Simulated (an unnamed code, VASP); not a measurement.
# Mo2N: VASP beside the unnamed code, part 2 of 2

One calculation is typed for both programs; each brings its own data sets. How far apart do they land? The cell is taken from a series of runs on this material, whose earlier steps may have relaxed, scaled, displaced or heated it; both programs get it as it stands.

VASP 6.6.1 and the unnamed code.

So far: The starting structure; VASP: zone-centre phonons, PBE.

### 3. The unnamed code: zone-centre phonons, PBE

Level of this step: the unnamed code beside VASP: Kohn-Sham DFT, plane waves, PBE (unnamed code).

The unnamed code runs on its PAW soft_1 files.

The same cell, functional, mesh and smearing now go to the unnamed code, which takes its cutoff from its data sets.

File input.yaml:

```yaml
crystal:
  lattice:
    - [2.7731339878, 0.0, 0.0]
    - [-1.3865669939, 2.4016044815, 0.0]
    - [0.0, 0.0, 28.6]
  atoms:
    - { symbol: "N", position: [0.0, 0.0, 0.3496503497] }
    - { symbol: Mo, position: [0.3333333333, 0.6666666667, 0.3992289906] }
    - { symbol: Mo, position: [0.6666666667, 0.3333333333, 0.3000717088] }
  periodic: [true, true, false]
kpoints:
  mp_grid: { grid: [18, 18, 1] }
hamiltonian:
  xc: pbe
  pseudopotentials: { kind: paw, paw: { folder: soft_1 } }
scf:
  occupations: { method: methfessel_paxton, width: 0.2 }
output:
  eigenvalues: true
phonons:
  method: dfpt
```

Command:

```bash
dft run input.yaml --threads 4 --pin off --max-ram 16384MiB --backend cpu --events-out ev --progress --plain --runs-dir out
```

Numbers of over 12 decimals in the logs are rounded to 6 here.

Output:

```text
Warning: crystal.symmetry: narrowed to the stabiliser of the run's FFT grids — unitary ops 12 → 6. A phonons.method: dfpt run fills in the rows of the dynamical matrix that it does not solve by its symmetry operations, which is exact only for operations that map its FFT grids onto themselves: filled in by any other, the frequencies could depend on the order in which like atoms are typed, or, by more than the grids' own error, on where the crystal sits among the grids' points. Excluded: 6 operations. The run can therefore solve more perturbations, solve them on more k-points, or both, and cost more. [rest of the remark cut]
Engine: dft, aarch64-unknown-linux-gnu
Pseudopotentials: kind: paw
Pseudopotential: N, paw, valence charge 5, recommended cutoff 420 eV (normal), soft_1/N.paw
Pseudopotential: Mo, paw, valence charge 14, recommended cutoff 420 eV (normal), soft_1/Mo.paw
Functional definition: PBE
  parameter kappa = 0.804
  parameter beta = 0.066725
  exchange = pbe_x(kappa = kappa, mu = beta*pi^2/3)
  correlation = pbe_c(beta = beta)
Crystal: 3 atoms, lattice volume = 190.475 Å³
Basis set: ecut = 420 eV, 3731 PW (Γ), exchange–correlation on 40×40×384 points (8 copies of the dense FFT grid, shifted against one another)
Bands: 21, of which v1, the nominal top of the filled ones, is band 17 counted from 1 (16 counted from 0)
Symmetry: 12 space group operations
k-points: 91 of 324 (irreducible under 2 space group operations, time reversal used)
Non-local potential: N, projectors of the file, l = 0: 2, l = 1: 2, l = 2: 1
Non-local potential: Mo, projectors of the file, l = 0: 3, l = 1: 2, l = 2: 2, l = 3: 1
PAW form: soft (Blöchl's): semilocal exchange-correlation on the pseudo side does not see the compensation charge
PAW one-centre angular grid: N, 110 points (default); XC on 64 Gauss nodes
PAW one-centre angular grid: Mo, 590 points (default); XC on 64 Gauss nodes
Initial density: superposition of atomic densities (neutral atoms: chi_scale 0, normalization atom)
Initial wavefunctions: pseudopotential atomic-orbital guess
Functional: x = pbe(κ = 0.804, μ = 0.219515), c = pbe(β = 0.066725)
SCF iter   1: F=—  HF=-10297.526293 eV  |F-HF|=—  |Δ(HF+E_count)|=         —  Δρ=7.77e-2  dr2=1.57e1  ethr=3.10e-3  ⟨swp⟩=11.6  Hψ=15595  notcnv=0
preconditioner: auto → LDOS  [metal: Δε(μ)=0.021 eV  Ē_g=8.034 eV  σ=0.200 eV  W_gap=0.09  n_scr=18 (ndim 8)  ℏωp=11.1 eV  f_vac=0.732  D(μ)=2.29/eV (n_scr^D=12)  β→1.0]
SCF iter   2: F=—  HF=-10294.415516 eV  |F-HF|=—  |Δ(HF+E_count)|=    3.11e0  S|Δr|=    0.00e0  Δρ=4.13e-2  dr2=2.79e0  ethr=3.10e-3  ⟨swp⟩=11.5  Hψ=24883  notcnv=0
automatic band count: the SCF goes on with 25 bands, as 21 were too few: they end inside the smearing window of the response
SCF iter   3: F=—  HF=-10293.917207 eV  |F-HF|=—  |Δ(HF+E_count)|=   4.98e-1  S|Δr|=    0.00e0  Δρ=8.29e-3  dr2=1.60e-1  ethr=3.10e-3  ⟨swp⟩=3.8  Hψ=6721  notcnv=0  defer=147
SCF iter   4: F=—  HF=-10293.888050 eV  |F-HF|=—  |Δ(HF+E_count)|=   2.92e-2  S|Δr|=    0.00e0  Δρ=1.42e-3  dr2=7.74e-3  ethr=4.85e-4  ⟨swp⟩=3.5  Hψ=4777  notcnv=0  defer=147
SCF iter   5: F=—  HF=-10293.888441 eV  |F-HF|=—  |Δ(HF+E_count)|=   3.91e-4  S|Δr|=    0.00e0  Δρ=5.44e-4  dr2=8.08e-4  ethr=2.35e-5  ⟨swp⟩=3.6  Hψ=4656  notcnv=0  defer=147
SCF iter   6: F=—  HF=-10293.888475 eV  |F-HF|=—  |Δ(HF+E_count)|=   3.41e-5  S|Δr|=    0.00e0  Δρ=1.89e-4  dr2=9.79e-5  ethr=2.45e-6  ⟨swp⟩=4.4  Hψ=5184  notcnv=0  defer=147
SCF iter   7: F=—  HF=-10293.888510 eV  |F-HF|=—  |Δ(HF+E_count)|=   3.52e-5  S|Δr|=    0.00e0  Δρ=4.20e-5  dr2=1.11e-5  ethr=2.97e-7  ⟨swp⟩=3.4  Hψ=4460  notcnv=0  defer=147
SCF iter   8: F=—  HF=-10293.888515 eV  |F-HF|=—  |Δ(HF+E_count)|=   4.47e-6  S|Δr|=    0.00e0  Δρ=1.34e-5  dr2=1.19e-6  ethr=3.37e-8  ⟨swp⟩=3.2  Hψ=3563  notcnv=0  defer=147
SCF iter   9: F=—  HF=-10293.888663 eV  |F-HF|=—  |Δ(HF+E_count)|=   1.49e-4  S|Δr|=    0.00e0  Δρ=4.92e-6  dr2=8.37e-8  ethr=3.62e-9  ⟨swp⟩=3.9  Hψ=4459  notcnv=0  defer=147
SCF iter  10: F=—  HF=-10293.888663 eV  |F-HF|=—  |Δ(HF+E_count)|=   3.73e-8  S|Δr|=    0.00e0  Δρ=8.42e-7  dr2=1.84e-9  ethr=2.53e-10  ⟨swp⟩=3.9  Hψ=4538  notcnv=0  defer=147
SCF iter  11: F=—  HF=-10293.888663 eV  |F-HF|=—  |Δ(HF+E_count)|=   5.66e-9  S|Δr|=    0.00e0  Δρ=1.97e-7  dr2=5.11e-11  ethr=5.59e-12  ⟨swp⟩=4.1  Hψ=5011  notcnv=0  defer=147
SCF iter  12: F=-10293.888663 eV  HF=-10293.888663 eV  |F-HF|=3.46e-11  |Δ(HF+E_count)|=  9.35e-10  S|Δr|=    0.00e0  Δρ=5.00e-8  dr2=3.83e-12  ethr=1.00e-12  ⟨swp⟩=25.1  Hψ=22180  notcnv=0
SCF 1 converged in 12 iterations: F = -10293.888663 eV  dr2 = 3.83e-12
  greatest PAW one-centre occupation: 0.999 electrons in one spin orbital (limit 2), on the Mo atom at site 2 (counted from 0), in its partial waves of l = 0
DFPT response loops at Γ: preconditioner auto → none (partly filled bands, converged f_vac=0.737); β = 0.50; Broyden in place of MSR1
SCF converged after 12 iterations
Stability not checked: this state was not tested for a lower state beside it, because cold or Methfessel-Paxton smearing, or corrected tetrahedra, fill the levels in a way that the test cannot read (fill_not_monotonic; see scf.lower_state_search)
Free energy (F): -10293.888663 eV
Harris-Foulkes:  -10293.888663 eV  (|F-HF|=3.46e-11)
Internal energy: -10293.889730 eV  (E = F + TS)
E sigma→0 (E₀):  -10293.888930 eV
Entropy (-TS):   0.001067 eV (0.356 meV/atom)
Fermi energy:    -5.087530 eV
--- Per-component energies (eV) ---
  E_band       = -926.838779
  E_kinetic    = 971.857600
  E_local      = -83949.390119  (includes V_loc(G=0)·N_el)
  E_nonlocal   = 333.156477
  E_hartree    = 41284.381540
  E_xc         = -409.606626
  E_vxc        = -511.741967  (∫ρ·V_xc dr)
  E_paw        = -6551.698252  (= ΣΔE_a)
  E_vpaw       = -339.484671  (= ΣTr[D̂ρ^β])
  E_aug_tail   = 0.000999  (compensation charges beyond the density's cutoff)
  E_ewald      = 38027.408650
  E_smearing   = 0.001067  (= −TS)
  E_closure    = 0.000000  (closes the sum)
  Σ components = -10293.888663   (vs F -10293.888663, Δ=0.00e0)
--- Band table (eV; the first three rows and the last of 91) ---
  k-point 0: bands = [... 13 lower, -6.2676, -6.2676, -6.0932, -6.0775, -5.6313, -4.6617, -4.6617, -4.0012, ... 4 higher]
  k-point 1: bands = [... 13 lower, -6.5882, -6.1627, -6.0396, -6.0224, -5.6709, -4.7570, -4.7211, -3.9176, ... 4 higher]
  k-point 2: bands = [... 13 lower, -7.0726, -6.2603, -5.9840, -5.8527, -5.5631, -4.8158, -4.7774, -3.7794, ... 4 higher]
  k-point 90: bands = [... 13 lower, -6.9602, -6.5972, -6.2739, -5.0687, -3.8682, -3.4724, -2.3208, -2.2153, ... 4 higher]
  ° read free of the cell's end (the report's vacuum.weakly_bound_levels)
--- Phonons (Γ-DFPT): 6 representative perturbations + reference, on 91 of 324 k-points (Σ response iterations 34) ---
  ASR residual: 8.784e-5 → 0.000e0 eV/Å²; symmetrization residual: 1.219e-5 eV/Å²
  The last average, over the group as it would stand without the narrowing to the FFT grids, took up to 3.689e-7 eV/Å² of the zone centre's force constants
  ASR residual per site (eV/Å²): 5.35e-5 8.77e-5 8.78e-5
  Γ frequencies (cm⁻¹): 0.00 0.00 0.00 124.63 124.63 194.62 293.19 293.19 576.64
  non-analytic LO–TO correction: not included (Born effective charges unavailable; polar crystals: no LO–TO splitting at Γ)
```

Wall time 91 s (4 threads of Arm Neoverse V1, shared host); peak memory 1.3 GiB.

Reading the cycles: dr2 is the Hartree energy of the density residual (eV), the measure of convergence; HF is the Harris–Foulkes estimate of the energy, which meets the free energy F at convergence.

### 4. Side by side

Known differences besides the potentials themselves: the unnamed code cuts the interaction across the vacuum, VASP repeats the sheet without a dipole correction; the cutoff is 420 eV in the unnamed code and 600 eV in VASP. Total energies have different zeros and are not compared.

Both answers:

```csv
quantity,unnamed code,VASP,difference
optical mode 1 to 2 (cm⁻¹),124.6,124.5,+0.08 %
optical mode 3 (cm⁻¹),194.6,195.2,-0.28 %
optical mode 4 to 5 (cm⁻¹),293.2,293.1,+0.02 %
optical mode 6 (cm⁻¹),576.6,578.3,-0.29 %
```

Modes are paired by rising frequency, not by their patterns, so a pair may set unlike modes beside each other; they are those without the splitting of longitudinal modes. Where the cell holds vacuum, a pressure given here is an average over it and none of the material.

### 5. Summary of results

```json
{
 "r.m.s. difference of the optical zone-centre modes, each program's sorted by frequency (zone-centre phonons, PBE)": "0.71 cm⁻¹"
}
```

What this shows: The r.m.s. difference of the optical zone-centre modes, each program's sorted by frequency is 0.71 cm⁻¹ (zone-centre phonons, PBE). Such differences can come from data sets, numerical settings and the points named under the comparisons, not from the functional's error against experiment.

[Lines on the potential files, build, host, timing and source positions are cut from VASP's logs without a mark.]

[Logs are printed without paths, hosts, clocks, repeated set-up lines and the standing remarks that a program may print on its own settings, such as how far it seeks lower states.]

[Hosts, paths, dates, database ids (printed as entryN), source tags and the programs' standing remarks are cut or masked in the printed files.]

[VASP runs that did not converge can be left out without a line of their own.]
